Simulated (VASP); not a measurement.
Data:

```xyz
2
Lattice="1.4966 -2.5921 0.0000 1.4966 2.5921 0.0000 0.0000 0.0000 5.8510" Properties=species:S:1:pos:R:3 pbc="T T T"
Cd     1.4966     0.8640     1.4628
Cd     1.4966    -0.8640     4.3883
```

All values below come from PBE GGA, VASP's PBE PAW potentials (set 64) (plane waves; VASP). Settings: 480 eV cut-off, 14×14×6 Γ-centred mesh, first-order Methfessel-Paxton smearing of 0.10 eV, potentials Cd.

Each row applies one change to this cell, which was relaxed at other settings and keeps the small stress of the first row; at a fixed cut-off the stress holds a Pulay part, so it need not integrate to ΔE exactly. Stress is in GPa, positive when the cell is compressed.

```tsv
change	ΔE (meV/atom)	σxx	σyy	σzz	largest shear component, with its sign (GPa)	largest force (eV/Å)
none	0.0	0.94	0.94	1.17	0.00	0.000
atom 1 (Cd) moved by 0.100 Å along y	0.5	0.86	1.05	1.21	0.00	0.018
uniaxial strain of -4.0 % along y	…	…	…	…	…	…
isotropic strain of +1.0 %	-1.7	-0.64	-0.64	0.23	0.00	0.000
isotropic strain of +0.5 %	-1.5	0.12	0.12	0.67	0.00	0.000
```

**Question.** Fill in the missing entries.

**Answer.** 
- uniaxial strain of -4.0 % along y, ΔE (meV/atom): 17.8
- uniaxial strain of -4.0 % along y, σxx: 3.95
- uniaxial strain of -4.0 % along y, σyy: 5.72
- uniaxial strain of -4.0 % along y, σzz: 1.96
- uniaxial strain of -4.0 % along y, largest shear component, with its sign (GPa): 0.00
- uniaxial strain of -4.0 % along y, largest force (eV/Å): 0.004

Failed runs are left out, and for metals the shear rows, which the mesh's noise covers.

The compound is Cd in the hcp structure.
